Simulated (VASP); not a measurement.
A run of VASP 6.6.1:

The input INCAR:

```
PREC = Accurate
ENCUT = 520
EDIFF = 1E-6
ISMEAR = 0
SIGMA = 0.01
LREAL = False
LASPH = True
NELM = 100
ALGO = Fast
ISIF = 2
LWAVE = False
LCHARG = True
LDIPOL = True
IDIPOL = 3
DIPOL = 0.5 0.5 0.500
GGA = PE
IVDW = 12
LELF = True
LVHAR = True
LVACPOTAV = True
NBANDS = 18
```

The input KPOINTS:

```
Automatic mesh
0
Gamma
  12 12 1
```

POSCAR

```
HfTeS
1.0
    3.6843057858      0.0000000000      0.0000000000
   -1.8421528929      3.1907024058      0.0000000000
    0.0000000000      0.0000000000     32.0000000000
Hf S Te
1 1 1
Direct
    0.0000000000      0.0000000000      0.5062501709
    0.3333333333      0.6666666667      0.5499003670
    0.3333333333      0.6666666667      0.4438494621
```

Potentials or basis: VASP PAW PBE potentials, release 64 (Hf_pv, S, Te).

The run is started by

```sh
$ cat potpaw_PBE.64/Hf_pv/POTCAR potpaw_PBE.64/S/POTCAR potpaw_PBE.64/Te/POTCAR > POTCAR
$ mpirun -np 1 vasp_std > vasp.out
```

Hardware: 1 thread of Intel(R) Xeon(R) Platinum 8559C (Emerald Rapids) (shared host).

**Question.** How long does it take, and how much memory?

**Answer.** Wall time 2.5 min on 1 thread of Intel(R) Xeon(R) Platinum 8559C (Emerald Rapids) (shared host), peak memory 0.55 GiB. Counts: scf iterations 23, k points 19.
